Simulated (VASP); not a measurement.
Computed with r2SCAN meta-GGA, VASP's PBE PAW potentials (set 64) (plane waves; VASP).

VASP input:

File KPOINTS:
```
Automatic mesh
0
Gamma
8 8 8
0 0 0
```

INCAR:
```
SYSTEM = EuO
ISIF = 2   # forces and stress, cell fixed
NELM = 100
LREAL = .FALSE.
LASPH = .TRUE.
ALGO = Normal
PREC = Accurate
METAGGA = R2SCAN
ISMEAR = 0   # Gaussian
LWAVE = .FALSE.
LMIXTAU = .TRUE.
LMAXMIX = 6   # l cut-off of mixed one-centre charges
ENCUT = 600
SIGMA = 0.05   # width (eV)
EDIFF = 1E-7   # SCF stop (eV)
LCHARG = .FALSE.
```

**POSCAR**
```
EuO
1.0
  0.0000000000   2.4430120720   2.4676889616
  2.4676889616   0.0000000000   2.4676889616
  2.4676889616   2.4430120720   0.0000000000
Eu O
1 1
Direct
  0.0000000000   0.0000000000   0.0000000000
  0.5000000000   0.5000000000   0.5000000000
```

POTCAR, in this order: Eu_2 O (PBE.64 set). Program: vasp_std.

The 4f electrons are frozen in the core of the lanthanide potential, so 4f levels, which can set the real gap, and their magnetism are missing.

Estimate the energy per atom (σ→0), pressure.

The energy per atom (σ→0) is -20.114 eV/atom and the pressure comes out as 10.6 kbar.

OSZICAR:
```
...
DAV:  15    -0.402283545192E+02   -0.29967E-03   -0.31455E-04  1968   0.163E-01    0.174E-02
DAV:  16    -0.402284549269E+02   -0.10041E-03   -0.78215E-05  1934   0.115E-01    0.462E-03
DAV:  17    -0.402284541352E+02    0.79170E-06   -0.67494E-07  1582   0.106E-02    0.438E-03
DAV:  18    -0.402284545516E+02   -0.41641E-06   -0.10657E-08   910   0.162E-03    0.446E-03
DAV:  19    -0.402284572600E+02   -0.27084E-05   -0.48627E-07  1844   0.106E-02    0.904E-03
DAV:  20    -0.402284583136E+02   -0.10537E-05   -0.69963E-07  1970   0.916E-03    0.599E-03
DAV:  21    -0.402284583873E+02   -0.73644E-07   -0.57584E-08   805   0.311E-03
   1 F= -.40228458E+02 E0= -.40228458E+02  d E =-.130953E-17
```

The compound is EuO in the rock salt structure. This cell was compressed by 1% along y on purpose. Even before that strain, its lattice constant is clearly shorter than that of real EuO, so the small pressure belongs to this frozen-4f model and not to the real crystal at this volume.
